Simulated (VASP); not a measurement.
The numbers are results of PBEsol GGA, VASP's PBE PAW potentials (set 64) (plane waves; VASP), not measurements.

VASP input:

POSCAR:
```
HfSi
3.6550320
  1.0000001127   0.0000000000   0.0000000000
 -0.5000000564   0.8660255042   0.0000000000
  0.0000000000   0.0000000000   1.8317043199
Hf Si
2 2
Direct
  0.0000000000   0.0000000000   0.0000000000
  0.0000000000   0.0000000000   0.5000000000
  0.3333330000   0.6666670000   0.2500000000
  0.6666670000   0.3333330000   0.7500000000
```

### KPOINTS
```
k-points along high-symmetry lines
10
Line-mode
Reciprocal
  0.000000   0.000000   0.000000 ! GAMMA
  0.500000   0.000000   0.000000 ! M

  0.500000   0.000000   0.000000 ! M
  0.333333   0.333333   0.000000 ! K

  0.333333   0.333333   0.000000 ! K
  0.000000   0.000000   0.000000 ! GAMMA

  0.000000   0.000000   0.000000 ! GAMMA
  0.000000   0.000000   0.500000 ! A

  0.000000   0.000000   0.500000 ! A
  0.500000   0.000000   0.500000 ! L

  0.500000   0.000000   0.500000 ! L
  0.333333   0.333333   0.500000 ! H

  0.333333   0.333333   0.500000 ! H
  0.000000   0.000000   0.500000 ! A

  0.500000   0.000000   0.500000 ! L
  0.500000   0.000000   0.000000 ! M

  0.333333   0.333333   0.500000 ! H
  0.333333   0.333333   0.000000 ! K
```

**INCAR**
```
! general
SYSTEM  = HfSi
PREC    = Accurate
ENCUT   = 400   ! plane-wave cut-off (eV)
LREAL   = F
LASPH   = T   ! aspherical one-centre terms
ICHARG  = 11   ! fixed density

! electronic loop
EDIFF   = 1E-7
NELM    = 100   ! most electronic steps
ALGO    = Normal   ! blocked Davidson
LMAXMIX = 6   ! l cut-off of mixed one-centre charges

! smearing
ISMEAR  = 0   ! Gaussian
SIGMA   = 0.05

! functional
GGA     = PS   ! PBEsol

! output
LWAVE   = F
LCHARG  = F
LORBIT  = 11   ! lm-projected
```

POTCAR, in this order: Hf_pv Si (PBE.64 set). Program: vasp_std. Read from the step before: CHGCAR.

The resulting files:

OUTCAR:
```
 ion  position               nearest neighbor table
   1  0.000  0.000  0.000-   3 2.69   4 2.69   4 2.69   3 2.69   4 2.69   3 2.69   2 3.35   2 3.35
  LATTYP: Found a hexagonal cell.
 ALAT       =     3.6550324120
 C/A-ratio  =     1.8317041134
 Subroutine PRICEL returns:
 Original cell was already a primitive cell.
 Subroutine GETGRP returns: Found 24 space group operations
The static configuration has the point symmetry D_3d.
 The point group associated with its full space group is D_6h.
The dynamic configuration has the point symmetry D_3d.
 Subroutine INISYM returns: Found 24 space group operations
   k-points           NKPTS =     90   k-points in BZ     NKDIM =     90   number of bands    NBANDS=     18
   number of dos      NEDOS =    301   number of ions     NIONS =      4
   total plane-waves  NPLWV =  27648
   dimension x,y,z NGX =    24 NGY =   24 NGZ =   48
   dimension x,y,z NGXF=    48 NGYF=   48 NGZF=   96
   ions per type =               2   2
   PREC   = accura    normal or accurate (medium, high low for compatibility)
   ISTART =      0    job   : 0-new  1-cont  2-samecut
   ICHARG =     11    charge: 1-file 2-atom 10-const
   ISPIN  =      1    spin polarized calculation?
   LNONCOLLINEAR =      F non collinear calculations
   LSORBIT =      F    spin-orbit coupling
   INIWAV =      1    electr: 0-lowe 1-rand  2-diag
   ENCUT  =  400.0 eV  29.40 Ry    5.42 a.u.   5.96  5.96 10.92*2*pi/ulx,y,z
   NELM   =    100;   NELMIN=  2; NELMDL= -5     # of ELM steps
   EDIFF  = 0.1E-06   stopping-criterion for ELM
   LREAL  =      F    real-space projection
   NLSPLINE    = F    spline interpolate recip. space projectors
   LMAXMIX     =    6 max onsite mixed and CHGCAR
   VOSKOWN=      0    Vosko Wilk Nusair interpolation
   EDIFFG = 0.1E-05   stopping-criterion for IOM
   NSW    =      0    number of steps for IOM
   NBLOCK =      1;   KBLOCK =      1    inner block; outer block
   IBRION =     -1    ionic relax: 0-MD 1-quasi-New 2-CG
   NFREE  =      0    steps in history (QN), initial steepest desc. (CG)
   ISIF   =      2    stress and relaxation
   ISYM   =      2    0-nonsym 1-usesym 2-fastsym
   TEIN   =    0.0    initial temperature
...
```

File OSZICAR:
```
       N       E                     dE             d eps       ncg     rms          rms(c)
DAV:   1     0.700342906807E+02    0.70034E+02   -0.12934E+04  3544   0.115E+03
DAV:   2    -0.297130352522E+02   -0.99747E+02   -0.97459E+02  4204   0.253E+02
DAV:   3    -0.340185097138E+02   -0.43055E+01   -0.41548E+01  4342   0.367E+01
DAV:   4    -0.341101696439E+02   -0.91660E-01   -0.90497E-01  4240   0.538E+00
DAV:   5    -0.341118683793E+02   -0.16987E-02   -0.16947E-02  4176   0.625E-01
DAV:   6    -0.341119099503E+02   -0.41571E-04   -0.41526E-04  4312   0.914E-02
DAV:   7    -0.341119105431E+02   -0.59288E-06   -0.59106E-06  4160   0.119E-02
DAV:   8    -0.341119105600E+02   -0.16841E-07   -0.17550E-07  3830   0.202E-03
   1 F= -.34111911E+02 E0= -.34110974E+02  d E =-.187376E-02
```

**OUTCAR**
```
 val. band max:        5.8592910787   @ k =   0.2778   0.0000   0.5000

 cond. band min:       5.9289671972   @ k =   0.4630   0.0741   0.5000



 k-point     1 :       0.0000    0.0000    0.0000
  band No.  band energies     occupation
      1     -24.7676      2.00000
      2     -24.7110      2.00000
      3     -24.7110      2.00000
      4     -24.6841      2.00000
      5     -24.6841      2.00000
      6     -24.4849      2.00000
      7      -4.3489      2.00000
      8      -1.3948      2.00000
      9       0.0982      2.00000
     10       4.3907      2.00000
     11       4.3907      2.00000
     12       4.4211      2.00000
     13       6.4727      0.00000
     14       6.4727      0.00000
     15       6.6513      0.00000
     16       6.6513      0.00000
     17       7.3995      0.00000
     18       8.7541      0.00000

 k-point     2 :       0.0556    0.0000    0.0000
  band No.  band energies     occupation
      1     -24.7665      2.00000
      2     -24.7163      2.00000
      3     -24.7122      2.00000
      4     -24.6890      2.00000
      5     -24.6853      2.00000
      6     -24.4843      2.00000
      7      -4.2953      2.00000
      8      -1.3954      2.00000
      9       0.1632      2.00000
     10       4.3266      2.00000
     11       4.4091      2.00000
     12       4.4377      2.00000
     13       6.1686      0.00000
     14       6.4769      0.00000
     15       6.5279      0.00000
     16       6.5525      0.00000
     17       7.6142      0.00000
     18       8.7192      0.00000

 k-point     3 :       0.1111    0.0000    0.0000
  band No.  band energies     occupation
      1     -24.7635      2.00000
      2     -24.7313      2.00000
      3     -24.7158      2.00000
      4     -24.7028      2.00000
      5     -24.6887      2.00000
      6     -24.4826      2.00000
      7      -4.1362      2.00000
      8      -1.3969      2.00000
      9       0.3551      2.00000
     10       4.1490      2.00000
...
```

HfSi is a metal here: 12 bands are filled at Γ but 14 at M, so bands cross the Fermi level. The "val. band max" and "cond. band min" in OUTCAR are only the highest filled and lowest empty states among the k-points of the path, and their distance is no band gap.

The density is held fixed in this step, so its total energy and stress have no physical meaning. Unless said otherwise, spin-orbit coupling is left out, though it shifts the bands of the heavy elements here.

The structure was generated: HfSi was put into the NiAs type type (P6_3/mmc), which need not be its known phase. It was relaxed first, which changed the volume by -32 %.
